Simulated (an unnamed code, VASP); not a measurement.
## One calculation of K2TlMoF6, two programs

INCAR

```
SYSTEM = K2TlMoF6
PREC = Accurate
ENCUT = 520
EDIFF = 1E-6
ISMEAR = -5
SIGMA = 0.1
LREAL = .False.
LASPH = .True.
NELM = 80
ALGO = Fast
ISIF = 2
LWAVE = .False.
LCHARG = .False.
GGA = RP
NBANDS = 54
```

KPOINTS

```
Automatic mesh
0
Gamma
  4 4 4
  0 0 0
```

File POSCAR:

```
K2TlMoF6
1.0
    0.0000000000      4.5921350000      4.5921350000
    4.5921350000      0.0000000000      4.5921350000
    4.5921350000      4.5921350000      0.0000000000
Tl K F Mo
1 2 6 1
Direct
    0.5000000000      0.5000000000      0.5000000000
    0.2500000000      0.2500000000      0.2500000000
    0.7500000000      0.7500000000      0.7500000000
    0.7820000000      0.2180000000      0.2180000000
    0.2180000000      0.7820000000      0.2180000000
    0.2180000000      0.7820000000      0.7820000000
    0.7820000000      0.2180000000      0.7820000000
    0.2180000000      0.2180000000      0.7820000000
    0.7820000000      0.7820000000      0.2180000000
    0.0000000000      0.0000000000      0.0000000000
```

Input for the unnamed code:

```yaml
crystal:
  lattice:
    - [0.0, 4.592135, 4.592135]
    - [4.592135, 0.0, 4.592135]
    - [4.592135, 4.592135, 0.0]
  atoms:
    - { symbol: Tl, position: [0.5, 0.5, 0.5] }
    - { symbol: K, position: [0.25, 0.25, 0.25] }
    - { symbol: K, position: [0.75, 0.75, 0.75] }
    - { symbol: F, position: [0.782, 0.218, 0.218] }
    - { symbol: F, position: [0.218, 0.782, 0.218] }
    - { symbol: F, position: [0.218, 0.782, 0.782] }
    - { symbol: F, position: [0.782, 0.218, 0.782] }
    - { symbol: F, position: [0.218, 0.218, 0.782] }
    - { symbol: F, position: [0.782, 0.782, 0.218] }
    - { symbol: Mo, position: [0.0, 0.0, 0.0] }
  symmetry: { tolerance: 0.0003 }
kpoints:
  mp_grid: { grid: [4, 4, 4], shift: [0, 0, 0] }
magnetization:
  spin_polarized: false
scf:
  occupations: { method: tetrahedron_uncorrected }
  convergence: { dr2_threshold: 1.0e-06 }
hamiltonian:
  pseudopotentials: { kind: paw }
  xc: rpbe
basis:
  ecutwfc: 420
output:
  forces: true
  stress: true
  eigenvalues: true
  write_density: true
  write_potential: true
  elf: true
  volumetric_format: npy
```

The cell was built by a generator and needn't be a form met in nature.

Alike in both runs: task single point; functional RPBE; k mesh 4 × 4 × 4; no spin polarisation.

|  | VASP | unnamed code |
| --- | --- | --- |
| version | VASP 6.6.1 | unnamed code |
| potentials or method | VASP PAW PBE potentials, release 64 (Tl_d, K_sv, F, Mo_sv) | PAW plane waves |
| plane-wave cutoff (eV) | 520 | 420 |
| occupations | tetrahedron | tetrahedron-uncorrected |
| valence electrons in the cell | 87 | 87 |

```csv
,VASP,unnamed code,unnamed code less VASP
gap on the k mesh at the Fermi level (eV),none,none,-
pressure (GPa),6.2,6.2,-0.03
rms of the force components (eV/Å),0.374,0.341,-0.0327
```

Atom by atom the forces differ by 0.033 eV/Å (rms over components). A gap of «none» marks a metal or a gap that the smearing closes. The unnamed code warned: «band_table_not_solved_further».

Caveats: the PAW data sets were made with another functional, which shifts forces and pressure a little (VASP); an odd number of electrons without spin polarisation forces a metal; a magnetic or distorted state may lie lower; tetrahedron occupations give inexact forces and stress in metals. The runs have no spin-orbit coupling, so splittings on Tl are missing.

Run times:

|  | unnamed code | VASP |
| --- | --- | --- |
| wall time | 3.5 s | not given |
| run on | 1 thread | 1 core |
| processor | Intel Xeon Platinum 8559C (Emerald Rapids) | Intel Xeon Platinum 8488C (Sapphire Rapids) |
| launch command | `dft run input.yaml --threads 1 --pin off --max-ram 2560MiB --backend cpu --events-out ev --progress --plain --runs-dir out` | `mpirun -np 1 vasp_std > vasp.out` |

Each run was timed once on a host shared with other jobs, which can slow it. A time includes anything else that the run computed. The unnamed code was a development build.
